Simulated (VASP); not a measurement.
VASP runs on MnAs (NiAs type) share one base input (PBE GGA, plane waves, VASP's PBE PAW potentials (set 64)) and change the settings named in each case.

File KPOINTS:
```
Automatic mesh
0
Gamma
8 8 5
0 0 0
```

**INCAR**
```
SYSTEM = MnAs
PREC = Accurate; ENCUT = 400; LREAL = F
LASPH = T
EDIFF = 1E-6; NELM = 100; ALGO = Normal
LMAXMIX = 4
ISMEAR = 1; SIGMA = 0.1
GGA = PE
MAGMOM = 2*3.6 2*0.0
ISPIN = 2
ISIF = 2
LWAVE = F; LCHARG = F; LORBIT = 10
```

File POSCAR:
```
MnAs
5.8140
  0.3263157895  -0.5651953904   0.0000000000
  0.3263157895   0.5651953904   0.0000000000
  0.0000000000   0.0000000000   1.0000000000
Mn As
2 2
direct
  0.0000000000   0.0000000000   0.5000000000
  0.0000000000   0.0000000000   0.0000000000
  0.3333330000   0.6666670000   0.2500000000
  0.6666670000   0.3333330000   0.7500000000
```

POTCAR, in this order: Mn_pv As (PBE.64 set). Program: vasp_std.

| change | E(σ→0) (eV/atom) | pressure (GPa) | moment (μB) | −TS (eV) |
|---|---|---|---|---|
| base run | -7.0175 | -6.67 | 6.84 | 0.0000 |
| LDAU = .TRUE., LDAUJ = 0 0, LDAUL = 2 -1, LDAUTYPE = 2, LDAUU = 1.0 0 | -6.7144 | -3.26 | 7.25 | -0.0006 |
| LDAU = .TRUE., LDAUJ = 0 0, LDAUL = 2 -1, LDAUTYPE = 2, LDAUU = 2.0 0 | -6.4520 | 0.45 | 7.63 | 0.0004 |
| LDAU = .TRUE., LDAUJ = 0 0, LDAUL = 2 -1, LDAUTYPE = 2, LDAUU = 3.0 0 | -6.2225 | 3.26 | 7.85 | -0.0019 |
| LDAU = .TRUE., LDAUJ = 0 0, LDAUL = 2 -1, LDAUTYPE = 2, LDAUU = 4.0 0 | -6.0204 | 5.81 | 8.04 | -0.0015 |
| LDAU = .TRUE., LDAUJ = 0 0, LDAUL = 2 -1, LDAUTYPE = 2, LDAUU = 5.0 0 | -5.8381 | 7.50 | 8.06 | -0.0014 |
| LDAU = .TRUE., LDAUJ = 0 0, LDAUL = 2 -1, LDAUTYPE = 2, LDAUU = 6.0 0 | -5.6707 | 9.05 | 8.05 | -0.0009 |
| LDAU = .TRUE., LDAUJ = 0 0, LDAUL = 2 -1, LDAUTYPE = 2, LDAUU = 8.0 0 | -5.3754 | 11.92 | 8.13 | -0.0004 |
| LDAU = .TRUE., LDAUJ = 0 0, LDAUL = 2 -1, LDAUTYPE = 2, LDAUU = 5.0 0, LMAXMIX = 2 | -5.8381 | 7.50 | 8.06 | -0.0014 |
 Energies of different potentials or functionals have different zeros. The moments were started parallel, and other spin orders were not tried in this run.

Left out are runs that ran out of time, are held back, or changed the cell or the kind of run, fixed moments of cells without a moment, rows past the twelfth, gaps on odd meshes, pressures of charged cells and columns that move by less than the noise.

The compound is MnAs in the NiAs type structure. The cell was not relaxed at this level.
